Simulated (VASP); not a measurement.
Computed with PBE GGA, VASP's PBE PAW potentials (set 64) (plane waves; VASP).

A VASP calculation is set up with these files.

File POSCAR:
```
KF
1
    0.0000000000     2.3799762586     2.3799762586
    2.3799762586    -0.0000000000     2.3799762586
    2.3799762586     2.3799762586     0.0000000000
K F
1 1
Direct
  0.0000000000   0.0000000000   0.0000000000
  0.5000000000   0.5000000000   0.5000000000
```

KPOINTS:
```
Automatic mesh
0
Gamma
10 10 10
0 0 0
```

INCAR:
```
SYSTEM = KF
PREC = Accurate
ENCUT = 620
EDIFF = 1E-6
NELM = 100
ALGO = Normal
LREAL = .FALSE.
LASPH = .TRUE.
ISMEAR = 0
SIGMA = 0.05
GGA = PE
LWAVE = .FALSE.
LCHARG = .FALSE.
IBRION = 2
ISIF = 3
NSW = 40
EDIFFG = -0.02
PSTRESS = 300
```

POTCAR, in this order: K_sv F (PBE.64 set). Program: vasp_std.

What VASP printed:

OSZICAR:
```
       N       E                     dE             d eps       ncg     rms          rms(c)
DAV:   1     0.136904535809E+03    0.13690E+03   -0.10027E+04  1128   0.157E+03
DAV:   2    -0.337202723275E+01   -0.14028E+03   -0.12734E+03  1380   0.370E+02
DAV:   3    -0.858336689277E+01   -0.52113E+01   -0.51813E+01  1424   0.689E+01
DAV:   4    -0.872171215783E+01   -0.13835E+00   -0.13826E+00  1608   0.107E+01
DAV:   5    -0.872498093245E+01   -0.32688E-02   -0.32687E-02  1480   0.141E+00    0.816E+00
DAV:   6    -0.746744055924E+01    0.12575E+01   -0.42544E+00  1220   0.253E+01    0.726E+00
DAV:   7    -0.745862155183E+01    0.88190E-02   -0.12856E-01  1444   0.371E+00    0.439E+00
DAV:   8    -0.746005638340E+01   -0.14348E-02   -0.40709E-02  1284   0.259E+00    0.255E-01
DAV:   9    -0.746058239557E+01   -0.52601E-03   -0.64913E-03  1468   0.744E-01    0.109E-01
DAV:  10    -0.746107027484E+01   -0.48788E-03   -0.12774E-03  1180   0.425E-01    0.579E-02
DAV:  11    -0.746105193452E+01    0.18340E-04   -0.40979E-05  1456   0.804E-02    0.371E-02
DAV:  12    -0.746103621366E+01    0.15721E-04   -0.51899E-05  1312   0.775E-02    0.952E-03
DAV:  13    -0.746103703683E+01   -0.82317E-06   -0.58799E-06  1384   0.243E-02
   1 F= -.24125814E+01 E0= -.24125814E+01  d E =-.241258E+01
```

OUTCAR:
```
------------------------ aborting loop because EDIFF is reached ----------------------------------------
  FORCE on cell =-STRESS in cart. coord.  units (eV):
  Direction    XX          YY          ZZ          XY          YZ          ZX
  --------------------------------------------------------------------------------------
  Total        5.0349224      5.0349224      5.0349224      0.0000000     -0.0000000      0.0000000
  in kB      299.1958008    299.1958008    299.1958008      0.0000000     -0.0000000      0.0000000
  external PRESSURE =      -0.8041992 kB  Pullay stress =     300.0000000 kB
  volume of cell :       26.96
      direct lattice vectors                 reciprocal lattice vectors
     0.000000000  2.379976259  2.379976259    -0.210086129  0.210086129  0.210086129
     2.379976259  0.000000000  2.379976259     0.210086129 -0.210086129  0.210086129
     2.379976259  2.379976259  0.000000000     0.210086129  0.210086129 -0.210086129
  FREE ENERGIE OF THE ION-ELECTRON SYSTEM (eV)
  ---------------------------------------------------
  free  energy   TOTEN  =        -7.4610370368 eV

  energy  without entropy=       -7.4610370368  energy(sigma->0) =       -7.46103704
  enthalpy is  TOTEN    =        -2.4125814224 eV   P V=        5.0484556145

 reached required accuracy - stopping structural energy minimisation
```
(Selected blocks of OUTCAR.)

OUTCAR:
```
 val. band max:       -1.3037934137   @ k =   0.5000   0.5000   0.0000

 cond. band min:       6.7025696306   @ k =   0.5000   0.5000   0.0000


 Fermi energy:        -0.9976211846

 k-point     1 :       0.0000    0.0000    0.0000
  band No.  band energies     occupation
      1     -27.0580      2.00000
      2     -20.2984      2.00000
      3      -9.7845      2.00000
      4      -9.7845      2.00000
      5      -9.7845      2.00000
      6      -1.5154      2.00000
      7      -1.5154      2.00000
      8      -1.5154      2.00000
      9       6.8969      0.00000
     10       9.9607      0.00000
     11       9.9607      0.00000
     12       9.9607      0.00000

 k-point     2 :       0.1000    0.0000    0.0000
  band No.  band energies     occupation
      1     -27.0169      2.00000
      2     -20.3481      2.00000
      3      -9.8302      2.00000
      4      -9.7886      2.00000
      5      -9.7886      2.00000
      6      -1.6642      2.00000
      7      -1.5968      2.00000
      8      -1.5968      2.00000
      9       7.2714      0.00000
     10       9.7852      0.00000
     11      10.1572      0.00000
     12      10.1572      0.00000

 k-point     3 :       0.2000    0.0000    0.0000
  band No.  band energies     occupation
      1     -26.9058      2.00000
      2     -20.4818      2.00000
      3      -9.9488      2.00000
      4      -9.7989      2.00000
      5      -9.7989      2.00000
      6      -2.0177      2.00000
      7      -1.8041      2.00000
      8      -1.8041      2.00000
      9       8.1867      0.00000
     10       9.5840      0.00000
     11      10.6967      0.00000
     12      10.6967      0.00000

 k-point     4 :       0.3000    0.0000    0.0000
  band No.  band energies     occupation
      1     -26.7613      2.00000
      2     -20.6552      2.00000
      3     -10.0931      2.00000
      4      -9.8107      2.00000
      5      -9.8107      2.00000
      6      -2.4024      2.00000
...
```

The compound is KF in the rock salt structure. It was relaxed first under an external pressure of 30 GPa. Real KF has the CsCl structure at this pressure; the rock salt form is kept here by the symmetry of the starting cell.
